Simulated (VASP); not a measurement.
Set up this calculation in VASP 6.6.1, as the native input.

```
Task                   : single point
Functional             : revPBE
Potentials or basis    : VASP PAW PBE potentials, release 64 (Zn, Hg)
Cutoff                 : 520 eV
k mesh                 : 5 × 5 × 3, shifted
Occupations            : fermi-dirac, width 0.1 eV
Spin                   : no spin polarisation
Dipole correction      : no
Further INCAR settings : ALGO = Fast; EDIFF = 1e-06; NBANDS = 32
```

The structure of ZnHg lies in POSCAR:

```
ZnHg
1.0
    2.0075271800      3.4576257100      0.0510480000
   -2.0896321600      3.5050291400      0.0376859200
    0.0214045800      0.0820689100      6.0381375900
Zn Hg
2 2
Direct
    0.3306830000      0.3349980000      0.9984630000
    0.6601310000      0.6704250000      0.5039810000
    0.3381520000      0.3436890000      0.3864410000
    0.6678010000      0.6652040000      0.8845700000
```

The cell was built by a generator and needn't be a form met in nature.

These files were run (other wordings do the same):

INCAR

```
SYSTEM = ZnHg
PREC = Accurate ; ENCUT = 520
EDIFF = 1E-6 ; ISMEAR = -1
SIGMA = 0.1 ; LREAL = .False.
LASPH = .True. ; NELM = 100
ALGO = Fast ; ISIF = 2
LWAVE = .False. ; LCHARG = .False.
GGA = RE ; NBANDS = 32
```

KPOINTS

```
Automatic mesh
0
Gamma
  5 5 3
  0 0.5 0.5
```

Potentials or basis: VASP PAW PBE potentials, release 64 (Zn, Hg).

Command:

```console
$ cat potpaw_PBE.64/Zn/POTCAR potpaw_PBE.64/Hg/POTCAR > POTCAR
$ mpirun -np 1 vasp_std > vasp.out
```

It gave:

```json
{
 "Pressure": "23.6 GPa",
 "Largest force": "2.031 eV/Å",
 "Band gap on the k mesh": "none (metal or under the smearing width)"
}
```

Caveat: so large a pressure means that the cell lies far from this level's equilibrium, or that cutoff or potentials fall short; the potentials were made for another functional, which shifts forces and pressure.

Run time: 69 s on 1 thread of Intel(R) Xeon(R) Platinum 8559C (Emerald Rapids), on a shared host, peak memory 0.25 GiB.
